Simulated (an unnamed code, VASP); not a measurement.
# Te2W in two plane-wave programs

Wanted: the spread between two codes on one cell, functional and k mesh. The cell is taken from a series of runs on this material, whose earlier steps may have relaxed, scaled, displaced or heated it; both programs get it as it stands.

Method: plane waves, with VASP 6.6.1 beside it; PBEsol, in the unnamed code.

### 1. Set-up

The cell holds 3 atoms: 1 W and 2 Te. Cell: a = 3.495 Å, b = 3.469 Å, c = 31.000 Å, α = 90.0°, β = 90.0°, γ = 120.2°. Vacuum lies along c.

As a file:

```cif
data_structure
_symmetry_space_group_name_H-M 'P 1'
_symmetry_Int_Tables_number 1
_cell_length_a 3.4953
_cell_length_b 3.4691
_cell_length_c 31.0000
_cell_angle_alpha 90.000
_cell_angle_beta 90.000
_cell_angle_gamma 120.250
_cell_volume 324.70
loop_
_atom_site_label
_atom_site_type_symbol
_atom_site_fract_x
_atom_site_fract_y
_atom_site_fract_z
_atom_site_occupancy
W1 W 0.33277 0.66554 0.32258 1
Te2 Te 0.66695 0.33390 0.38123 1
Te3 Te 0.66695 0.33390 0.26394 1
```

### 2. The unnamed code: zone-centre phonons, PBEsol, pair 1

The unnamed code runs on its PAW soft_1 files.

Second derivatives magnify differences that forces hide, and they need a tight electronic threshold.

Input file input.yaml:

```yaml
crystal:
  lattice:
    - [3.4952615932, 0.0, 0.0]
    - [-1.7476307966, 2.9967154793, 0.0]
    - [0.0, 0.0, 31.0]
  atoms:
    - { symbol: W, position: [0.332769202, 0.6655384041, 0.3225806452] }
    - { symbol: Te, position: [0.6669487323, 0.3338974646, 0.381225922] }
    - { symbol: Te, position: [0.6669487323, 0.3338974646, 0.2639353684] }
  periodic: [true, true, false]
kpoints:
  mp_grid: { grid: [9, 9, 1] }
hamiltonian:
  xc: pbesol
  pseudopotentials: { kind: paw, paw: { folder: soft_1 }, xc_functional: pbe }
scf:
  occupations: { method: fixed }
output:
  eigenvalues: true
phonons:
  method: dfpt
```

The run is started by

```bash
> dft run input.yaml --threads 4 --pin off --max-ram 16384MiB --backend cpu --events-out ev --progress --plain --runs-dir out
```

Numbers of over 12 decimals in the logs are rounded to 6 here.

What it wrote:

```text
Warning: crystal.symmetry: narrowed to the stabiliser of the run's FFT grids — unitary ops 4 → 2. A phonons.method: dfpt run fills in the rows of the dynamical matrix that it does not solve by its symmetry operations, which is exact only for operations that map its FFT grids onto themselves: filled in by any other, the frequencies could depend on the order in which like atoms are typed, or, by more than the grids' own error, on where the crystal sits among the grids' points. Excluded: 2 operations. The run can therefore solve more perturbations, solve them on more k-points, or both, and cost more. [rest of the remark cut]
Engine: dft, aarch64-unknown-linux-gnu
Pseudopotentials: kind: paw
Pseudopotential: W, paw, valence charge 14, recommended cutoff 420 eV (normal), soft_1/W.paw
Pseudopotential: Te, paw, valence charge 16, recommended cutoff 420 eV (normal), soft_1/Te.paw
Functional definition: PBEsol
  exchange = pbesol_x
  correlation = pbesol_c
Crystal: 3 atoms, lattice volume = 324.703 Å³
Basis set: ecut = 420 eV, 6305 PW (Γ), exchange–correlation on 48×48×432 points (8 copies of the dense FFT grid, shifted against one another)
Bands: 28, of which v1, the nominal top of the filled ones, is band 23 counted from 1 (22 counted from 0)
Symmetry: 4 space group operations
k-points: 25 of 81 (irreducible under 2 space group operations, time reversal used)
Non-local potential: W, projectors of the file, l = 0: 3, l = 1: 2, l = 2: 2, l = 3: 1
Non-local potential: Te, projectors of the file, l = 0: 2, l = 1: 2, l = 2: 2, l = 3: 1
PAW form: soft (Blöchl's): semilocal exchange-correlation on the pseudo side does not see the compensation charge
PAW frozen core: W, regenerated for the run's functional, and the local potential with it (the file was generated under x = pbe(κ = 0.804, μ = 0.219515), c = pbe(β = 0.066725))
PAW frozen core: Te, regenerated for the run's functional, and the local potential with it (the file was generated under x = pbe(κ = 0.804, μ = 0.219515), c = pbe(β = 0.066725))
PAW one-centre angular grid: W, 590 points (default); XC on 64 Gauss nodes
PAW one-centre angular grid: Te, 590 points (default); XC on 64 Gauss nodes
Initial density: superposition of atomic densities (neutral atoms: chi_scale 0, normalization atom)
Initial wavefunctions: pseudopotential atomic-orbital guess
Functional: x = pbesol(κ = 0.804, μ = 0.123457), c = pbesol(β = 0.046)
SCF iter   1: F=—  HF=-24061.483716 eV  |F-HF|=—  |Δ(HF+E_count)|=         —  Δρ=1.47e-2  dr2=2.93e0  ethr=3.10e-3  ⟨swp⟩=7.4  Hψ=3723  notcnv=0  defer=68
preconditioner: auto → Resta (q_TF=auto, 1.970 Å⁻¹)  ε∞=2.2  [insulator: Δε(μ)=1.016 eV  Ē_g=7.842 eV  n_scr=18 (ndim 8)  ℏωp=8.7 eV  f_vac=0.743  ε∞_Penn≈2.2  vacuum switching on, ρ_ref=4.5e-3 e/Å³]
SCF iter   2: F=—  HF=-24061.300632 eV  |F-HF|=—  |Δ(HF+E_count)|=   1.83e-1  Δρ=1.54e-2  dr2=2.35e0  ethr=3.10e-3  ⟨swp⟩=4.8  Hψ=1801  notcnv=0  defer=62
SCF iter   3: F=—  HF=-24061.003338 eV  |F-HF|=—  |Δ(HF+E_count)|=   2.97e-1  Δρ=5.50e-3  dr2=1.78e-1  ethr=3.10e-3  ⟨swp⟩=3.8  Hψ=1203  notcnv=0  defer=70
SCF iter   4: F=—  HF=-24060.967323 eV  |F-HF|=—  |Δ(HF+E_count)|=   3.60e-2  Δρ=1.51e-3  dr2=5.05e-3  ethr=3.86e-4  ⟨swp⟩=3.4  Hψ=1354  notcnv=0  defer=75
SCF iter   5: F=—  HF=-24060.967064 eV  |F-HF|=—  |Δ(HF+E_count)|=   2.59e-4  Δρ=4.26e-4  dr2=4.82e-4  ethr=1.10e-5  ⟨swp⟩=3.9  Hψ=1615  notcnv=0  defer=75
SCF iter   6: F=—  HF=-24060.967179 eV  |F-HF|=—  |Δ(HF+E_count)|=   1.15e-4  Δρ=7.55e-5  dr2=6.77e-5  ethr=1.05e-6  ⟨swp⟩=3.7  Hψ=1460  notcnv=0  defer=75
SCF iter   7: F=—  HF=-24060.967182 eV  |F-HF|=—  |Δ(HF+E_count)|=   3.89e-6  Δρ=2.52e-5  dr2=4.43e-6  ethr=1.47e-7  ⟨swp⟩=3.3  Hψ=1260  notcnv=0  defer=75
SCF iter   8: F=—  HF=-24060.967263 eV  |F-HF|=—  |Δ(HF+E_count)|=   8.05e-5  Δρ=9.06e-6  dr2=1.09e-6  ethr=9.63e-9  ⟨swp⟩=3.8  Hψ=1656  notcnv=0  defer=74
SCF iter   9: F=—  HF=-24060.967263 eV  |F-HF|=—  |Δ(HF+E_count)|=   5.69e-8  Δρ=2.36e-6  dr2=6.39e-8  ethr=2.38e-9  ⟨swp⟩=2.3  Hψ=933  notcnv=0  defer=74
SCF iter  10: F=—  HF=-24060.967263 eV  |F-HF|=—  |Δ(HF+E_count)|=   2.10e-9  Δρ=3.98e-7  dr2=1.61e-9  ethr=1.39e-10  ⟨swp⟩=3.4  Hψ=1421  notcnv=0  defer=74
SCF iter  11: F=-24060.967263 eV  HF=-24060.967263 eV  |F-HF|=6.91e-11  |Δ(HF+E_count)|=  5.64e-10  Δρ=1.23e-7  dr2=7.16e-11  ethr=1.00e-12  ⟨swp⟩=26.3  Hψ=8748  notcnv=0
SCF 1 converged in 11 iterations: F = -24060.967263 eV  dr2 = 7.16e-11
  greatest PAW one-centre occupation: 0.999 electrons in one spin orbital (limit 2), on the W atom at site 0 (counted from 0), in its partial waves of l = 0
DFPT response loops at Γ: preconditioner auto → none (the input reference at scf.mixing.eps_inf says where Resta's filter doesn't serve); β = 0.50; Broyden in place of MSR1
SCF converged after 11 iterations
Free energy (F): -24060.967263 eV
Harris-Foulkes:  -24060.967263 eV  (|F-HF|=6.91e-11)
Internal energy: -24060.967263 eV  (E = F + TS)
E sigma→0 (E₀):  -24060.967263 eV
Fermi energy:    -4.728129 eV
--- Per-component energies (eV) ---
  E_band       = -1406.812785
  E_kinetic    = 770.246199
  E_local      = -111619.594569  (includes V_loc(G=0)·N_el)
  E_nonlocal   = 115.879626
  E_hartree    = 55361.361730
  E_xc         = -509.457234
  E_vxc        = -435.711693  (∫ρ·V_xc dr)
  E_paw        = -17640.546067  (= ΣΔE_a)
  E_vpaw       = -960.356365  (= ΣTr[D̂ρ^β])
  E_aug_tail   = 0.000317  (compensation charges beyond the density's cutoff)
  E_ewald      = 49460.171254
  E_core_change = 0.971480  (= ΣΔE_core)
  E_smearing   = -0.000000  (= −TS)
  E_closure    = -0.000000  (closes the sum)
  Σ components = -24060.967263   (vs F -24060.967263, Δ=0.00e0)
--- Band table (eV; the first three rows and the last of 25) ---
  k-point 0: bands = [... 19 lower, -6.4327, -5.5669, -5.4948, -5.4097, -1.4409 (-1.4409°), -1.3742 (-1.3742°), -1.1777 (-1.1777°), -1.0682, ... 1 higher]
  k-point 1: bands = [... 19 lower, -6.3711, -5.8370, -5.5513, -5.4074, -2.0468, -1.9845, -1.5537 (-1.5537°), -1.2433, ... 1 higher]
  k-point 2: bands = [... 19 lower, -6.4012, -6.0280, -5.9498, -5.5993, -3.0255, -2.2834, -2.2401, -0.9103, ... 1 higher]
  k-point 24: bands = [... 19 lower, -7.8459, -7.3356, -6.1983, -5.1524, -3.2926, -2.6377, -2.3833, -0.7530, ... 1 higher]
  ° read free of the cell's end (the report's vacuum.weakly_bound_levels)
--- Phonons (Γ-DFPT): 9 representative perturbations + reference, on 25 of 81 k-points (Σ response iterations 36) ---
  ASR residual: 2.541e-4 → 0.000e0 eV/Å²; symmetrization residual: 1.863e-5 eV/Å²
  The last average, over the group as it would stand without the narrowing to the FFT grids, took up to 2.541e-5 eV/Å² of the zone centre's force constants
  ASR residual per site (eV/Å²): 2.54e-4 1.22e-4 7.89e-5
  Γ frequencies (cm⁻¹): 0.00 0.00 0.00 122.02 122.31 178.92 198.12 199.09 248.05
  non-analytic LO–TO correction: not included (Born effective charges unavailable; polar crystals: no LO–TO splitting at Γ)
```

Elapsed: 63 s, on 4 threads of Arm Neoverse V2, shared host; peak memory 1.2 GiB.

(Continued in part 2 of 3.)

[Lines on the potential files, build, host, timing and source positions are cut from VASP's logs without a mark.]

[Logs are printed without paths, hosts, clocks, repeated set-up lines and the standing remarks that a program may print on its own settings, such as how far it seeks lower states.]

[Hosts, paths, dates, database ids (printed as entryN), source tags and the programs' standing remarks are cut or masked in the printed files.]

[VASP runs that did not converge can be left out without a line of their own.]
